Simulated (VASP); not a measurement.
OSZICAR of a VASP run on YN (rock salt):

**OSZICAR**
```
       N       E                     dE             d eps       ncg     rms          rms(c)
DAV:   1     0.597119163529E+02    0.59712E+02   -0.94847E+03   696   0.149E+03
DAV:   2    -0.184292707891E+02   -0.78141E+02   -0.71843E+02   888   0.270E+02
DAV:   3    -0.218369313726E+02   -0.34077E+01   -0.33821E+01   948   0.522E+01
DAV:   4    -0.219309672018E+02   -0.94036E-01   -0.93965E-01   892   0.777E+00
DAV:   5    -0.219324219832E+02   -0.14548E-02   -0.14547E-02   904   0.794E-01    0.307E+01
DAV:   6    -0.184083234291E+02    0.35241E+01   -0.18070E+01   844   0.317E+01    0.315E+01
DAV:   7    -0.182500288318E+02    0.15829E+00   -0.14114E+00   868   0.905E+00    0.239E+01
DAV:   8    -0.182431006427E+02    0.69282E-02   -0.30604E-01   836   0.536E+00    0.931E+00
DAV:   9    -0.182285050265E+02    0.14596E-01   -0.57934E-02   908   0.204E+00    0.673E-01
DAV:  10    -0.182286287956E+02   -0.12377E-03   -0.69908E-04   840   0.273E-01    0.618E-01
DAV:  11    -0.182288662896E+02   -0.23749E-03   -0.11783E-03   816   0.374E-01    0.108E-01
DAV:  12    -0.182288475408E+02    0.18749E-04   -0.11426E-04   824   0.104E-01    0.157E-01
DAV:  13    -0.182288468212E+02    0.71956E-06   -0.44600E-06   872   0.219E-02    0.506E-02
DAV:  14    -0.182288460456E+02    0.77556E-06   -0.13326E-06   868   0.973E-03    0.161E-02
DAV:  15    -0.182288456535E+02    0.39210E-06   -0.42771E-07   800   0.670E-03    0.577E-04
DAV:  16    -0.182288456224E+02    0.31169E-07   -0.85629E-09   392   0.948E-04
   1 F= -.15466950E+02 E0= -.15466947E+02  d E =-.154669E+02
       N       E                     dE             d eps       ncg     rms          rms(c)
DAV:   1    -0.211030745794E+02   -0.28742E+01   -0.85970E+01   760   0.845E+01    0.268E+01
DAV:   2    -0.180819330740E+02    0.30211E+01   -0.50051E+00   744   0.231E+01    0.105E+01
DAV:   3    -0.173639603828E+02    0.71797E+00   -0.31918E+00  1024   0.137E+01    0.870E+00
DAV:   4    -0.174003613561E+02   -0.36401E-01   -0.18427E-01  1076   0.340E+00    0.581E+00
DAV:   5    -0.174866718129E+02   -0.86310E-01   -0.10552E-01  1124   0.163E+00    0.780E-01
DAV:   6    -0.174904986801E+02   -0.38269E-02   -0.11158E-02   988   0.806E-01    0.368E-01
DAV:   7    -0.174933082542E+02   -0.28096E-02   -0.32327E-03  1164   0.378E-01    0.103E-01
DAV:   8    -0.174934797000E+02   -0.17145E-03   -0.18420E-04   944   0.124E-01    0.236E-02
DAV:   9    -0.174934828479E+02   -0.31478E-05   -0.29755E-05  1060   0.348E-02    0.232E-02
DAV:  10    -0.174934829217E+02   -0.73872E-07   -0.45533E-06   724   0.252E-02    0.239E-03
DAV:  11    -0.174934829084E+02    0.13371E-07   -0.21783E-07   808   0.442E-03
   2 F= -.15251133E+02 E0= -.15251106E+02  d E =0.215817E+00
       N       E                     dE             d eps       ncg     rms          rms(c)
DAV:   1    -0.195402319834E+02   -0.20467E+01   -0.31900E+01   976   0.500E+01    0.153E+01
DAV:   2    -0.183100825984E+02    0.12301E+01   -0.33120E+00   968   0.160E+01    0.747E+00
DAV:   3    -0.180571369088E+02    0.25295E+00   -0.20405E+00  1080   0.931E+00    0.702E+00
DAV:   4    -0.180775851096E+02   -0.20448E-01   -0.66490E-02   884   0.229E+00    0.489E+00
DAV:   5    -0.181355435410E+02   -0.57958E-01   -0.65526E-02  1032   0.209E+00    0.573E-01
DAV:   6    -0.181365569665E+02   -0.10134E-02   -0.87758E-03  1064   0.694E-01    0.283E-01
DAV:   7    -0.181372883728E+02   -0.73141E-03   -0.74801E-04   860   0.274E-01    0.449E-02
DAV:   8    -0.181373119865E+02   -0.23614E-04   -0.12541E-04  1028   0.586E-02    0.121E-02
DAV:   9    -0.181373108936E+02    0.10929E-05   -0.42738E-06   816   0.215E-02    0.730E-03
DAV:  10    -0.181373110776E+02   -0.18401E-06   -0.49862E-07   788   0.850E-03    0.160E-03
DAV:  11    -0.181373111843E+02   -0.10670E-06   -0.33550E-08   448   0.205E-03    0.254E-04
DAV:  12    -0.181373112083E+02   -0.24030E-07   -0.64463E-09   372   0.108E-03
   3 F= -.15581438E+02 E0= -.15581321E+02  d E =-.114488E+00
       N       E                     dE             d eps       ncg     rms          rms(c)
DAV:   1    -0.181316550163E+02    0.56562E-02   -0.12025E-02   940   0.959E-01    0.277E-01
DAV:   2    -0.181311883088E+02    0.46671E-03   -0.94085E-04   844   0.295E-01    0.115E-01
DAV:   3    -0.181310914712E+02    0.96838E-04   -0.58790E-04  1064   0.165E-01    0.124E-01
DAV:   4    -0.181310954993E+02   -0.40281E-05   -0.45426E-05   964   0.542E-02    0.808E-02
DAV:   5    -0.181311168812E+02   -0.21382E-04   -0.23373E-05  1112   0.310E-02    0.947E-03
DAV:   6    -0.181311170885E+02   -0.20735E-06   -0.33435E-06  1036   0.142E-02    0.816E-03
DAV:   7    -0.181311179826E+02   -0.89406E-06   -0.51456E-07   856   0.779E-03    0.839E-04
DAV:   8    -0.181311179180E+02    0.64593E-07   -0.34564E-08   400   0.181E-03
   4 F= -.15581588E+02 E0= -.15581465E+02  d E =-.114638E+00
```

Question: Which electronic solver shows in the log?

Answer: It is blocked Davidson (ALGO = Normal, or the opening steps of other solvers). The INCAR had ALGO = Normal.

Question: Can the final energy be trusted as converged?

Answer: The run converged. It stopped with EDIFF = 1E-7, NELM = 100, NSW = 40 and EDIFFG = -0.01 after 4 ionic steps (PBE GGA, plane waves, VASP's PBE PAW potentials (set 64)). Energy and stress use the plane-wave basis of the starting cell.

The compound is YN in the rock salt structure. This run relaxes it under an external pressure of 15 GPa. Symmetry was kept, so distortions that lower it aren't found.
